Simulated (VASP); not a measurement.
Input:

```
CELL_PARAMETERS angstrom
      5.08281     0.00000     0.00000
      0.00000     7.18818     0.00000
      0.00000     0.00000    30.49917
ATOMIC_POSITIONS crystal
  K  0.00000 0.00000 0.29168
  K  0.50000 0.50000 0.37501
  K  0.00000 0.00000 0.45834
  K  0.50000 0.50000 0.54166
  K  0.00000 0.00000 0.62499
  K  0.50000 0.50000 0.70832
  I  0.50000 0.00000 0.37501
  I  0.00000 0.50000 0.29168
  I  0.50000 0.00000 0.54166
  I  0.00000 0.50000 0.45834
  I  0.50000 0.00000 0.70832
  I  0.00000 0.50000 0.62499
```

The numbers are results of PBE GGA, VASP's PBE PAW potentials (set 64) (plane waves; VASP), not measurements. Settings: PREC = Normal, EDIFF = 1E-5, 400 eV cut-off, 4×3×1 Γ-centred mesh, Gaussian smearing of 0.050 eV, potentials K_sv I.

Question: The ions are relaxed. Predict the relaxed structure.

Answer: 
```
CELL_PARAMETERS angstrom
      5.08281     0.00000     0.00000
      0.00000     7.18818     0.00000
      0.00000     0.00000    30.49917
ATOMIC_POSITIONS crystal
  K  0.00000 0.00000 0.29665
  K  0.50000 0.50000 0.37135
  K  0.00000 0.00000 0.45876
  K  0.50000 0.50000 0.54124
  K  0.00000 0.00000 0.62865
  K  0.50000 0.50000 0.70335
  I  0.50000 0.00000 0.37378
  I  0.00000 0.50000 0.29165
  I  0.50000 0.00000 0.54141
  I  0.00000 0.50000 0.45859
  I  0.50000 0.00000 0.70835
  I  0.00000 0.50000 0.62622
```

Question: How much energy does the relaxation gain?

Answer: The energy (σ→0) changes by -4.1 meV/atom, in 8 ionic steps.

The cell is a thin slab with vacuum, built from KI (rock salt): (110) face.
